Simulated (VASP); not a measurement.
```
MoS2
1.0
    3.18352     0.00000     0.00000
   -1.59176     2.75701     0.00000
    0.00000     0.00000    22.21488
Mo S
2 4
Cartesian
  1.59176   0.91900   3.36422
  0.00000   1.83801  18.85067
  0.00000   1.83801   4.92604
  1.59176   0.91900  17.28884
  1.59176   0.91900  20.41185
  0.00000   1.83801   1.80303
```

Computed with PBE GGA, VASP's PBE PAW potentials (set 64) (plane waves; VASP). Settings: 400 eV cut-off, 6×6×1 Γ-centred mesh, Gaussian smearing of 0.050 eV, potentials Mo_sv S.

The cell holds a wide vacuum, so values per volume refer to the whole cell.

What does the run give for the energy per atom (σ→0)?

```
Property                       Result
---------------------  --------------
energy per atom (σ→0)  -7.283 eV/atom
```

The absolute energy has meaning only against runs of the same code, potentials and settings.

The cell is a sheet with vacuum, built from a database entry that may be metastable or hypothetical.
